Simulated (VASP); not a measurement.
All values below come from PBEsol GGA, VASP's PBE PAW potentials (set 64) (plane waves; VASP).

A VASP calculation is set up with these files.

File POSCAR:
```
ZnGeP2
1.0
 -2.5218528374   2.5218528374   4.9721300252
  2.5218528374  -2.5218528374   4.9721300252
  2.5218528374   2.5218528374  -4.9721300252
Zn Ge P
2 2 4
Cart
  0.0000000000   0.0000000000   0.0000000000
  0.0000000000   2.5218528374   2.4860650126
  0.0000000000   0.0000000000   4.9721300252
  2.5218528374   0.0000000000   2.4860650126
  1.2747676826   1.2609264187   6.2151625315
  3.7827792561   1.2470851548  -1.2430325063
  1.2470851548   1.2609264187   1.2430325063
 -1.2609264187   1.2747676826   3.7290975189
```

### KPOINTS
```
kpoints
0
gamma
  6 6 6
```

**INCAR**
```
# general
SYSTEM   =  ZnGeP2
PREC     =  Accurate
ENCUT    =  500
LREAL    =  .FALSE.
LASPH    =  .TRUE.

# electronic loop
EDIFF    =  1E-6
NELM     =  100
ALGO     =  Normal
LMAXMIX  =  4

# smearing
ISMEAR   =  0
SIGMA    =  0.05

# functional
GGA      =  PS

# ions
IBRION   =  2
NSW      =  40
ISIF     =  3
EDIFFG   =  -0.02
PSTRESS  =  450

# output
LWAVE    =  .FALSE.
LCHARG   =  .FALSE.
```

POTCAR, in this order: Zn Ge_d P (PBE.64 set). Program: vasp_std.

What VASP printed:

File OSZICAR:
```
...
DAV:   6    -0.355403911223E+02    0.18362E+01   -0.63713E+00  3312   0.585E+01    0.109E+01
DAV:   7    -0.353921593157E+02    0.14823E+00   -0.39080E+00  3265   0.158E+01    0.521E+00
DAV:   8    -0.353674097747E+02    0.24750E-01   -0.21666E-01  3125   0.289E+00    0.179E+00
DAV:   9    -0.353566194774E+02    0.10790E-01   -0.33966E-02  3524   0.186E+00    0.224E-01
DAV:  10    -0.353563860788E+02    0.23340E-03   -0.59605E-03  3031   0.693E-01    0.139E-01
DAV:  11    -0.353564445827E+02   -0.58504E-04   -0.73350E-04  3274   0.254E-01    0.755E-02
DAV:  12    -0.353564583485E+02   -0.13766E-04   -0.94389E-05  3047   0.167E-01    0.220E-02
DAV:  13    -0.353564639089E+02   -0.55605E-05   -0.31601E-05  2782   0.561E-02    0.107E-02
DAV:  14    -0.353564644926E+02   -0.58362E-06   -0.30552E-06  2489   0.125E-02
   1 F= 0.16933657E+00 E0= 0.16933657E+00  d E =0.169337E+00
       N       E                     dE             d eps       ncg     rms          rms(c)
DAV:   1    -0.672257964725E+02   -0.31869E+02   -0.40570E+02  3277   0.289E+02    0.524E+01
DAV:   2    -0.406778373257E+02    0.26548E+02   -0.30353E+02  2878   0.386E+02    0.292E+01
DAV:   3    -0.281974596372E+02    0.12480E+02   -0.64596E+01  3569   0.104E+02    0.139E+01
DAV:   4    -0.267406588081E+02    0.14568E+01   -0.14545E+01  3449   0.463E+01    0.862E+00
DAV:   5    -0.262320798152E+02    0.50858E+00   -0.44873E+00  3247   0.262E+01    0.430E+00
DAV:   6    -0.261940318575E+02    0.38048E-01   -0.51235E-01  2983   0.708E+00    0.268E+00
DAV:   7    -0.261637561559E+02    0.30276E-01   -0.12667E-01  3198   0.762E+00    0.380E-01
DAV:   8    -0.261649883346E+02   -0.12322E-02   -0.24136E-02  2968   0.104E+00    0.281E-01
DAV:   9    -0.261647319302E+02    0.25640E-03   -0.25043E-03  3964   0.700E-01    0.120E-01
DAV:  10    -0.261646962738E+02    0.35656E-04   -0.11947E-03  3035   0.477E-01    0.949E-02
DAV:  11    -0.261647116860E+02   -0.15412E-04   -0.17007E-04  3644   0.117E-01    0.509E-02
DAV:  12    -0.261647017615E+02    0.99246E-05   -0.62330E-05  3079   0.124E-01    0.179E-02
DAV:  13    -0.261646986470E+02    0.31145E-05   -0.14265E-05  2840   0.667E-02    0.720E-03
DAV:  14    -0.261646985843E+02    0.62650E-07   -0.17966E-06  1806   0.887E-03
   2 F= 0.22945826E+01 E0= 0.22948694E+01  d E =0.212525E+01
       N       E                     dE             d eps       ncg     rms          rms(c)
DAV:   1    -0.496538199672E+02   -0.23489E+02   -0.26478E+02  3240   0.326E+02    0.271E+01
DAV:   2    -0.370405147852E+02    0.12613E+02   -0.35844E+01  3349   0.106E+02    0.134E+01
DAV:   3    -0.344977628692E+02    0.25428E+01   -0.48164E+00  3458   0.259E+01    0.704E+00
DAV:   4    -0.336996002300E+02    0.79816E+00   -0.99899E-01  3517   0.103E+01    0.192E+00
DAV:   5    -0.336358883252E+02    0.63712E-01   -0.16899E-01  3186   0.818E+00    0.894E-01
DAV:   6    -0.336326348441E+02    0.32535E-02   -0.50746E-02  3086   0.335E+00    0.310E-01
DAV:   7    -0.336326526080E+02   -0.17764E-04   -0.56313E-03  3500   0.736E-01    0.141E-01
DAV:   8    -0.336327115753E+02   -0.58967E-04   -0.97565E-04  3254   0.421E-01    0.673E-02
DAV:   9    -0.336327030007E+02    0.85746E-05   -0.22236E-04  3078   0.218E-01    0.155E-02
DAV:  10    -0.336327022921E+02    0.70857E-06   -0.43981E-05  3060   0.122E-01    0.657E-03
DAV:  11    -0.336327032402E+02   -0.94808E-06   -0.10323E-05  2917   0.264E-02    0.349E-03
DAV:  12    -0.336327029340E+02    0.30618E-06   -0.49763E-07  1507   0.831E-03
   3 F= -.22126911E+00 E0= -.22126911E+00  d E =-.390606E+00
       N       E                     dE             d eps       ncg     rms          rms(c)
DAV:   1    -0.335316990213E+02    0.10100E+00   -0.10107E-01  3237   0.535E+00    0.592E-01
DAV:   2    -0.335257190455E+02    0.59800E-02   -0.22490E-02  3085   0.325E+00    0.258E-01
DAV:   3    -0.335245990746E+02    0.11200E-02   -0.13062E-03  3537   0.665E-01    0.129E-01
DAV:   4    -0.335242264669E+02    0.37261E-03   -0.63906E-04  3355   0.223E-01    0.365E-02
DAV:   5    -0.335242201300E+02    0.63369E-05   -0.51632E-05  3182   0.816E-02    0.266E-02
DAV:   6    -0.335242176106E+02    0.25195E-05   -0.19062E-05  3241   0.430E-02    0.650E-03
DAV:   7    -0.335242179973E+02   -0.38673E-06   -0.10291E-06  1569   0.171E-02
   4 F= -.22266505E+00 E0= -.22266505E+00  d E =-.392002E+00
       N       E                     dE             d eps       ncg     rms          rms(c)
DAV:   1    -0.334818653352E+02    0.42352E-01   -0.15968E-02  3237   0.213E+00    0.235E-01
DAV:   2    -0.334809223060E+02    0.94303E-03   -0.35207E-03  3085   0.128E+00    0.102E-01
DAV:   3    -0.334807475719E+02    0.17473E-03   -0.20371E-04  3537   0.262E-01    0.512E-02
DAV:   4    -0.334806909863E+02    0.56586E-04   -0.10039E-04  3358   0.879E-02    0.144E-02
DAV:   5    -0.334806903415E+02    0.64476E-06   -0.80650E-06  2943   0.324E-02
   5 F= -.22264822E+00 E0= -.22264822E+00  d E =-.391985E+00
       N       E                     dE             d eps       ncg     rms          rms(c)
DAV:   1    -0.336388436221E+02   -0.15815E+00   -0.23815E-01  3429   0.740E+00    0.811E-01
DAV:   2    -0.336289833344E+02    0.98603E-02   -0.44359E-02  3080   0.420E+00    0.325E-01
DAV:   3    -0.336273348199E+02    0.16485E-02   -0.48994E-03  3575   0.913E-01    0.169E-01
DAV:   4    -0.336266999830E+02    0.63484E-03   -0.10430E-03  3546   0.258E-01    0.489E-02
DAV:   5    -0.336266724545E+02    0.27528E-04   -0.90800E-05  3168   0.972E-02    0.310E-02
DAV:   6    -0.336266652265E+02    0.72281E-05   -0.22338E-05  2971   0.349E-02    0.110E-02
DAV:   7    -0.336266645438E+02    0.68271E-06   -0.13442E-06  1849   0.199E-02
   6 F= -.22269029E+00 E0= -.22269029E+00  d E =-.420657E-04
       N       E                     dE             d eps       ncg     rms          rms(c)
DAV:   1    -0.335553864266E+02    0.71279E-01   -0.63396E-02  3421   0.378E+00    0.419E-01
DAV:   2    -0.335527391517E+02    0.26473E-02   -0.12010E-02  3088   0.221E+00    0.168E-01
DAV:   3    -0.335523033959E+02    0.43576E-03   -0.13069E-03  3591   0.487E-01    0.869E-02
DAV:   4    -0.335521375910E+02    0.16580E-03   -0.27574E-04  3498   0.129E-01    0.253E-02
DAV:   5    -0.335521329421E+02    0.46489E-05   -0.24688E-05  3168   0.508E-02    0.164E-02
DAV:   6    -0.335521327479E+02    0.19420E-06   -0.66013E-06  2594   0.192E-02
   7 F= -.22355229E+00 E0= -.22355229E+00  d E =-.904070E-03
       N       E                     dE             d eps       ncg     rms          rms(c)
DAV:   1    -0.334791383468E+02    0.72995E-01   -0.94167E-02  3226   0.374E+00    0.443E-01
DAV:   2    -0.334762502954E+02    0.28881E-02   -0.16436E-02  3127   0.238E+00    0.223E-01
DAV:   3    -0.334757223733E+02    0.52792E-03   -0.16686E-03  3385   0.611E-01    0.110E-01
DAV:   4    -0.334755283105E+02    0.19406E-03   -0.51645E-04  3602   0.190E-01    0.324E-02
DAV:   5    -0.334755237489E+02    0.45616E-05   -0.56339E-05  3223   0.815E-02    0.216E-02
DAV:   6    -0.334755232145E+02    0.53436E-06   -0.12315E-05  2863   0.299E-02    0.798E-03
DAV:   7    -0.334755233025E+02   -0.87997E-07   -0.10446E-06  1488   0.275E-02
   8 F= -.22401116E+00 E0= -.22401116E+00  d E =-.458874E-03
       N       E                     dE             d eps       ncg     rms          rms(c)
DAV:   1    -0.335011638264E+02   -0.25641E-01   -0.99062E-03  3223   0.122E+00    0.144E-01
DAV:   2    -0.335008575881E+02    0.30624E-03   -0.17442E-03  3108   0.772E-01    0.732E-02
DAV:   3    -0.335007991395E+02    0.58449E-04   -0.17470E-04  3387   0.195E-01    0.359E-02
DAV:   4    -0.335007758018E+02    0.23338E-04   -0.53650E-05  3610   0.622E-02    0.105E-02
DAV:   5    -0.335007746652E+02    0.11366E-05   -0.57036E-06  2729   0.263E-02    0.700E-03
DAV:   6    -0.335007740197E+02    0.64550E-06   -0.13900E-06  1473   0.108E-02
   9 F= -.22415282E+00 E0= -.22415282E+00  d E =-.600533E-03
```

OUTCAR:
```
------------------------ aborting loop because EDIFF is reached ----------------------------------------
  FORCE on cell =-STRESS in cart. coord.  units (eV):
  Direction    XX          YY          ZZ          XY          YZ          ZX
  --------------------------------------------------------------------------------------
  Total       33.2690933     33.2690933     33.2357055      0.0000000      0.0000000      0.0000000
  in kB      449.8982000    449.8982000    449.4466962      0.0000000      0.0000000      0.0000000
  external PRESSURE =      -0.2523013 kB  Pullay stress =     450.0000000 kB
  volume of cell :      118.48
      direct lattice vectors                 reciprocal lattice vectors
    -2.467986856  2.467986856  4.862858308     0.000000000  0.202594272  0.102820187
     2.467986856 -2.467986856  4.862858308     0.202594272  0.000000000  0.102820187
     2.467986856  2.467986856 -4.862858308     0.202594272  0.202594272  0.000000000
  FREE ENERGIE OF THE ION-ELECTRON SYSTEM (eV)
  ---------------------------------------------------
  free  energy   TOTEN  =       -33.5007740197 eV

  energy  without entropy=      -33.5007740197  energy(sigma->0) =      -33.50077402
  enthalpy is  TOTEN    =        -0.2241528220 eV   P V=       33.2766211977

 reached required accuracy - stopping structural energy minimisation
```
(Selected blocks of OUTCAR.)

**CONTCAR**
```
ZnGeP2
   1.00000000000000
    -2.4679868560068252    2.4679868560068252    4.8628583080698711
     2.4679868560068252   -2.4679868560068252    4.8628583080698711
     2.4679868560068252    2.4679868560068252   -4.8628583080698711
  Zn              Ge              P
     2     2     4
Direct
     0.0000000000000000    0.0000000000000000    0.0000000000000000
     0.7500000000000000    0.2500000000000000    0.5000000000000000
     0.5000000000000000    0.5000000000000000    0.0000000000000000
     0.2500000000000000    0.7500000000000000    0.5000000000000000
     0.8750000000000000    0.8788456629900859    0.5038456629900859
     0.1211543370099140    0.6250000000000000    0.9961543370099141
     0.3750000000000000    0.3711543370099141    0.4961543370099141
     0.6288456629900859    0.1250000000000000    0.0038456629900860
```

**OUTCAR**
```
 val. band max:        7.8274945167   @ k =   0.0000   0.0000   0.0000

 cond. band min:       8.2912073040   @ k =   0.0000   0.0000   0.0000


 Fermi energy:         8.0473598584

 k-point     1 :       0.0000    0.0000    0.0000
  band No.  band energies     occupation
      1     -17.5737      2.00000
      2     -17.5737      2.00000
      3     -17.5734      2.00000
      4     -17.5547      2.00000
      5     -17.5420      2.00000
      6     -17.5420      2.00000
      7     -17.4962      2.00000
      8     -17.4903      2.00000
      9     -17.4858      2.00000
     10     -17.4782      2.00000
     11      -8.1265      2.00000
     12      -3.8959      2.00000
     13      -3.8959      2.00000
     14      -3.8928      2.00000
     15      -3.1437      2.00000
     16      -0.9555      2.00000
     17      -0.9219      2.00000
     18      -0.8929      2.00000
     19      -0.8786      2.00000
     20      -0.8786      2.00000
     21      -0.6859      2.00000
     22      -0.5678      2.00000
     23      -0.3664      2.00000
     24      -0.2973      2.00000
     25      -0.2150      2.00000
     26      -0.2150      2.00000
     27       0.9425      2.00000
     28       1.8118      2.00000
     29       1.8118      2.00000
     30       2.3032      2.00000
     31       2.6110      2.00000
     32       3.8393      2.00000
     33       3.8393      2.00000
     34       7.7550      2.00000
     35       7.7550      2.00000
     36       7.8275      2.00000
     37       8.2912      0.00000
     38       8.7318      0.00000
     39      10.7168      0.00000
     40      10.7935      0.00000
     41      10.7935      0.00000
     42      11.4131      0.00000
     43      12.4916      0.00000

 k-point     2 :       0.1667   -0.0000    0.0000
  band No.  band energies     occupation
      1     -17.5755      2.00000
      2     -17.5726      2.00000
      3     -17.5719      2.00000
      4     -17.5553      2.00000
      5     -17.5441      2.00000
...
```

Energy and stress use the plane-wave basis of the starting cell.

The compound is ZnGeP2 in the chalcopyrite structure. This run relaxes it under an external pressure of 45 GPa. Symmetry was kept, so distortions that lower it aren't found.
